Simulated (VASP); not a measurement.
# YbTl (R-3m) in VASP: single point with PBEsol

Aim: the single point of YbTl with PBEsol.

Program: VASP 6.6.1. These are calculated values, not measurements. Logs are shortened: lines on timing, memory, paths and dates and some standing lists are left out, and cuts for length are marked.

### 1 The cell of the first run

Symmetry: R-3m, No. 166, trigonal system. The conventional cell has a = 4.529 Å, b = 4.529 Å, c = 8.988 Å, α = 90.00°, β = 90.00°, γ = 120.00°. Within 4.0 Å of Yb (site symmetry -3m) lie 6 Tl at 3.01 Å and 6 Yb at 3.98 Å. Within 4.0 Å of Tl (site symmetry -3m) lie 6 Yb at 3.01 Å and 6 Tl at 3.98 Å.

### 2 Single point, PBEsol (26.61 Å³/atom)

INCAR reads:

```
SYSTEM = YbTl
PREC = Accurate
ENCUT = 520
EDIFF = 1E-6
ISMEAR = 0
SIGMA = 0.15
LREAL = .False.
LASPH = .True.
NELM = 100
ALGO = Normal
ISIF = 2
LWAVE = .False.
LCHARG = .False.
GGA = PS
NBANDS = 26
```

KPOINTS reads:

```
regular mesh
0
Gamma
  14 14 14
  0 0 0
```

POSCAR reads:

```
YbTl
1.0
    3.8648372447      0.6621103970      0.6621103970
    0.6621103970      3.8648372447      0.6621103970
    0.6621103970      0.6621103970      3.8648372447
Yb Tl
1 1
Direct
    0.0000000000      0.0000000000      0.0000000000
    0.5000000000      0.5000000000      0.5000000000
```

Potentials or basis: VASP PAW PBE potentials, release 64 (Yb, Tl_d).

On the command line:

```bash
$ cat potpaw_PBE.64/Yb/POTCAR potpaw_PBE.64/Tl_d/POTCAR > POTCAR
$ mpirun -np 1 vasp_std > vasp.out
```

OUTCAR:

```text
SYSTEM = YbTl
   PREC = Accurate
   ENCUT = 520
   EDIFF = 1E-6
   ISMEAR = 0
   LREAL = .False.
   LASPH = .True.
   NELM = 100
   ISIF = 2
   GGA = PS

 ion  position               nearest neighbor table
   1  0.000  0.000  0.000-   2 3.01   2 3.01   2 3.01   2 3.01   2 3.01   2 3.01
   2  0.500  0.500  0.500-   1 3.01   1 3.01   1 3.01   1 3.01   1 3.01   1 3.01

  LATTYP: Found a trigonal (rhomboedric) cell.
 ALAT       =     3.9766502592
 COS(alpha) =     0.3513580888

  Lattice vectors:

 A1 = (   3.8648372447,   0.6621103970,   0.6621103970)
 A2 = (   0.6621103970,   3.8648372447,   0.6621103970)
 A3 = (   0.6621103970,   0.6621103970,   3.8648372447)

Analysis of symmetry for initial positions (statically):
=====================================================================
 Subroutine PRICEL returns:
 Original cell was already a primitive cell.

 Routine SETGRP: Setting up the symmetry group for a
 trigonal (rhombohedral) supercell.

 Subroutine GETGRP returns: Found 12 space group operations
 (whereof 12 operations were pure point group operations)
 out of a pool of 12 trial point group operations.

The static configuration has the point symmetry D_3d.

Analysis of symmetry for dynamics (positions and initial velocities):
=====================================================================
 Subroutine PRICEL returns:
 Original cell was already a primitive cell.

 Routine SETGRP: Setting up the symmetry group for a
 trigonal (rhombohedral) supercell.

 Subroutine GETGRP returns: Found 12 space group operations
 (whereof 12 operations were pure point group operations)
 out of a pool of 12 trial point group operations.

The dynamic configuration has the point symmetry D_3d.

 Subroutine INISYM returns: Found 12 space group operations
 (whereof 12 operations are pure point group operations),
 and found     1 'primitive' translations

----------------------------------------------------------------------------------------

                                     Primitive cell

  volume of cell :      53.2266

  direct lattice vectors                    reciprocal lattice vectors
     3.864837245  0.662110397  0.662110397     0.272393690 -0.039840243 -0.039840243
     0.662110397  3.864837245  0.662110397    -0.039840243  0.272393690 -0.039840243
     0.662110397  0.662110397  3.864837245    -0.039840243 -0.039840243  0.272393690

  length of vectors
     3.976650259  3.976650259  3.976650259     0.278159688  0.278159688  0.278159688

  position of ions in fractional coordinates (direct lattice)
     0.000000000  0.000000000  0.000000000
     0.500000000  0.500000000  0.500000000

  ion indices of the primitive-cell ions
   primitive index   ion index
                 1           1
                 2           2

----------------------------------------------------------------------------------------

 KPOINTS: regular mesh

Automatic generation of k-mesh.
 Grid dimensions read from file:
 generate k-points for:   14   14   14

 Generating k-lattice:

  Cartesian coordinates                     Fractional coordinates (reciprocal lattice)
     0.019456692 -0.002845732 -0.002845732     0.071428571 -0.000000000 -0.000000000
    -0.002845732  0.019456692 -0.002845732    -0.000000000  0.071428571 -0.000000000
    -0.002845732 -0.002845732  0.019456692    -0.000000000 -0.000000000  0.071428571

  Length of vectors
     0.019868549  0.019868549  0.019868549

  Shift w.r.t. Gamma in fractional coordinates (k-lattice)
     0.000000000  0.000000000  0.000000000

 Subroutine IBZKPT returns following result:
 ===========================================

 Found    288 irreducible k-points:

 Following reciprocal coordinates:
            Coordinates               Weight
  0.000000  0.000000  0.000000      1.000000
  0.071429 -0.000000 -0.000000      6.000000
  0.142857 -0.000000 -0.000000      6.000000
  0.214286 -0.000000 -0.000000      6.000000
  0.285714 -0.000000 -0.000000      6.000000
  0.357143 -0.000000 -0.000000      6.000000
[... 16 lines left out ...]
  0.214286  0.142857 -0.000000     12.000000
  0.285714  0.142857  0.000000     12.000000
 [... further k-points ...]
   k-points           NKPTS =    288   k-points in BZ     NKDIM =    288   number of bands    NBANDS=     26
   number of dos      NEDOS =    301   number of ions     NIONS =      2
   total plane-waves  NPLWV =  27000
   dimension x,y,z NGX =    30 NGY =   30 NGZ =   30
   dimension x,y,z NGXF=    60 NGYF=   60 NGZF=   60
   ions per type =               1   1
   NGX,Y,Z   is equivalent  to a cutoff of  12.54, 12.54, 12.54 a.u.
   NGXF,Y,Z  is equivalent  to a cutoff of  25.08, 25.08, 25.08 a.u.
 SYSTEM =  YbTl
   PREC   = accura    normal or accurate (medium, high low for compatibility)
   ISTART =      0    job   : 0-new  1-cont  2-samecut
   ICHARG =      2    charge: 1-file 2-atom 10-const
   ISPIN  =      1    spin polarized calculation?
   LNONCOLLINEAR =      F non collinear calculations
   LSORBIT =      F    spin-orbit coupling
   LASPH  =      T    aspherical Exc in radial PAW
   ENCUT  =  520.0 eV  38.22 Ry    6.18 a.u.   7.39  7.39  7.39*2*pi/ulx,y,z
   NELM   =    100;   NELMIN=  2; NELMDL= -5     # of ELM steps
   EDIFF  = 0.1E-05   stopping-criterion for ELM
   LREAL  =      F    real-space projection
   EDIFFG = 0.1E-04   stopping-criterion for IOM
   NSW    =      0    number of steps for IOM
   IBRION =     -1    ionic relax: 0-MD 1-quasi-New 2-CG
   NFREE  =      0    steps in history (QN), initial steepest desc. (CG)
   ISIF   =      2    stress and relaxation
   ISYM   =      2    0-nonsym 1-usesym 2-fastsym
   POTIM  = 0.5000    time-step for ionic-motion
   TEBEG  =    0.0;   TEEND  =   0.0 temperature during run
   PSTRESS=    0.0 pullay stress
   NELECT =      37.0000    total number of electrons
   NUPDOWN=      -1.0000    fix difference up-down
   EMIN   =  10.00;   EMAX   =-10.00  energy-range for DOS
   EFERMI =   0.00;   METHOD = LEGACY
   ISMEAR =     0;   SIGMA  =   0.15  broadening in eV -4-tet -1-fermi 0-gaus
   EFERMI_NEDOS =   21; number of points for ismear=-14 and -15
   IALGO  =     38    algorithm
   IMIX   =      4    mixing-type and parameters
     AMIX     =   0.40;   BMIX     =  1.00
     AMIX_MAG =   1.60;   BMIX_MAG =  1.00
  volume/ion in A,a.u.               =      26.61       179.60
  Fermi-wavevector in a.u.,A,eV,Ry     =   1.450216  2.740510 28.614764  2.103126
  Thomas-Fermi vector in A             =   2.567853
   LORBIT       =      0    0 simple, 1 ext, 2 COOP (PROOUT), +10 PAW based schemes
   GGA     = PS    functional components
   LHFCALC =     F    Hartree Fock is set to
   AEXX    =    0.0000 exact exchange contribution
   IVDW    =     0    specifies the selected vdW correction
   LEPSILON=     F    determine dielectric tensor
   LRPA    =     F    only Hartree local field effects (RPA)
 non-spin polarized calculation
 Gauss-broadening in eV      SIGMA  =   0.15
  energy-cutoff  :      520.00
  volume of cell :       53.23
 maximum number of plane-waves:      1466
 NGX is ok and might be reduce to    30
   NGX = 15   NGY = 15   NGZ = 15

 number of electron      37.0000019 magnetization

 Free energy of the ion-electron system (eV)
  ---------------------------------------------------
  ext. energy  EPLUGINS =         0.00000000
  ---------------------------------------------------
  free energy    TOTEN  =        -6.82414345 eV

  energy without entropy =       -6.79505899  energy(sigma->0) =       -6.80960122

 E-fermi :   4.6490     XC(G=0): -10.8215

 val. band max:        4.6433105124   @ k =  -0.4286   0.1429   0.0714
 cond. band min:       4.6491248457   @ k =  -0.3571   0.5000   0.2143
 fundamental gap:      0.0058143333
 Fermi energy:         4.6490349188

 k-point     1 :       0.0000    0.0000    0.0000
  band No.  band energies     occupation
      1     -46.8948      2.00000
      2     -19.2227      2.00000
      3     -19.2227      2.00000
      4     -19.1344      2.00000
      5      -7.0713      2.00000
      6      -7.0713      2.00000
[... 18 lines left out ...]
     25       9.5510      0.00000
     26      12.0374      0.00000

 k-point     2 :       0.0714   -0.0000   -0.0000
  band No.  band energies     occupation
      1     -46.8946      2.00000
      2     -19.2275      2.00000
      3     -19.2234      2.00000
      4     -19.1373      2.00000
      5      -7.0661      2.00000
      6      -7.0630      2.00000
[... 18 lines left out ...]
     25      10.1722      0.00000
     26      12.2562      0.00000

 k-point     3 :       0.1429   -0.0000   -0.0000
  band No.  band energies     occupation
      1     -46.8942      2.00000
      2     -19.2418      2.00000
      3     -19.2256      2.00000
      4     -19.1444      2.00000
      5      -7.0516      2.00000
      6      -7.0402      2.00000
[... 18 lines left out ...]
     25      11.0139      0.00000
     26      12.7906      0.00000

 k-point     4 :       0.2143   -0.0000   -0.0000
  band No.  band energies     occupation
      1     -46.8936      2.00000
      2     -19.2640      2.00000
      3     -19.2288      2.00000
      4     -19.1529      2.00000
      5      -7.0312      2.00000
      6      -7.0086      2.00000
[... 18 lines left out ...]
     25      11.8963      0.00000
     26      13.0032      0.00000

 k-point     5 :       0.2857   -0.0000   -0.0000
  band No.  band energies     occupation
      1     -46.8930      2.00000
      2     -19.2900      2.00000
      3     -19.2323      2.00000
      4     -19.1607      2.00000
      5      -7.0097      2.00000
      6      -6.9757      2.00000
[... 18 lines left out ...]
     25      12.7681      0.00000
     26      13.0690      0.00000

 k-point     6 :       0.3571   -0.0000   -0.0000
  band No.  band energies     occupation
      1     -46.8924      2.00000
      2     -19.3142      2.00000
      3     -19.2354      2.00000
      4     -19.1667      2.00000
      5      -6.9913      2.00000
      6      -6.9485      2.00000
[... 427 lines left out ...]
 k-point    21 :      -0.0714    0.0714    0.0000
  band No.  band energies     occupation
      1     -46.8945      2.00000
      2     -19.2342      2.00000
      3     -19.2253      2.00000
      4     -19.1403      2.00000
      5      -7.0619      2.00000
      6      -7.0477      2.00000
[... 18 lines left out ...]
     25      10.9039      0.00000
     26      13.0426      0.00000

 k-point    22 :       0.1429    0.1429    0.0000
  band No.  band energies     occupation
      1     -46.8938      2.00000
      2     -19.2400      2.00000
      3     -19.2341      2.00000
      4     -19.1534      2.00000
      5      -7.0547      2.00000
      6      -7.0325      2.00000
[... 18 lines left out ...]
     25      10.5783      0.00000
     26      12.9021      0.00000

 k-point    23 :       0.2143    0.1429   -0.0000
  band No.  band energies     occupation
      1     -46.8933      2.00000
      2     -19.2557      2.00000
      3     -19.2367      2.00000
      4     -19.1609      2.00000
      5      -7.0439      2.00000
      6      -7.0187      2.00000
[... 18 lines left out ...]
     25      11.0961      0.00000
     26      13.1047      0.00000

 k-point    24 :       0.2857    0.1429    0.0000
  band No.  band energies     occupation
      1     -46.8927      2.00000
      2     -19.2784      2.00000
      3     -19.2389      2.00000
      4     -19.1675      2.00000
      5      -7.0256      2.00000
      6      -7.0028      2.00000
[... 18 lines left out ...]
     25      11.9318      0.00000
     26      12.8738      0.00000

 [... further k-points ...]

------------------------ aborting loop because EDIFF is reached ----------------------------------------

  FORCE on cell =-STRESS in cart. coord.  units (eV):
  Direction    XX          YY          ZZ          XY          YZ          ZX
  --------------------------------------------------------------------------------------
  -------------------------------------------------------------------------------------
  Total        0.8642026      0.8642026      0.8642026     -0.7266641     -0.7266641     -0.7266641
  in kB       26.0134434     26.0134434     26.0134434    -21.8733845    -21.8733845    -21.8733845
  external PRESSURE =      26.0134434 kB  Pullay stress =       0.0000000 kB

 VOLUME and BASIS-vectors are now :
 -----------------------------------------------------------------------------
  energy-cutoff  :      520.00
  volume of cell :       53.23
      direct lattice vectors                 reciprocal lattice vectors
     3.864837245  0.662110397  0.662110397     0.272393690 -0.039840243 -0.039840243
     0.662110397  3.864837245  0.662110397    -0.039840243  0.272393690 -0.039840243
     0.662110397  0.662110397  3.864837245    -0.039840243 -0.039840243  0.272393690

 POSITION                                       TOTAL-FORCE (eV/Angst)
 -----------------------------------------------------------------------------------
      0.00000      0.00000      0.00000         0.000000      0.000000     -0.000000
      2.59453      2.59453      2.59453        -0.000000     -0.000000      0.000000
 -----------------------------------------------------------------------------------
    total drift:                                0.000000      0.000000     -0.000000

  FREE ENERGIE OF THE ION-ELECTRON SYSTEM (eV)
  ---------------------------------------------------
  free  energy   TOTEN  =        -6.8241434521 eV

  energy  without entropy=       -6.7950589878  energy(sigma->0) =       -6.80960122
```

It took 9.8 min on 1 thread of Intel Xeon Platinum 8488C (Sapphire Rapids), shared host; peak memory 0.54 GiB.

Results:

| Quantity | Value |
| --- | --- |
| Free energy | -6.8241 eV |
| Pressure | 2.6 GPa |
| Band gap on the k mesh | zero (an odd number of electrons rules out a gap without spin polarisation) |

Stress tensor (GPa, compression positive):
```
 2.60 -2.19 -2.19
-2.19  2.60 -2.19
-2.19 -2.19  2.60
```

Caveat: the PAW data sets were made with another functional, which shifts forces and pressure a little; spin-orbit coupling is left out, which moves the levels of the heavy elements. Spin polarisation is off, so any magnetic state and its effect on volume and gap are missing.
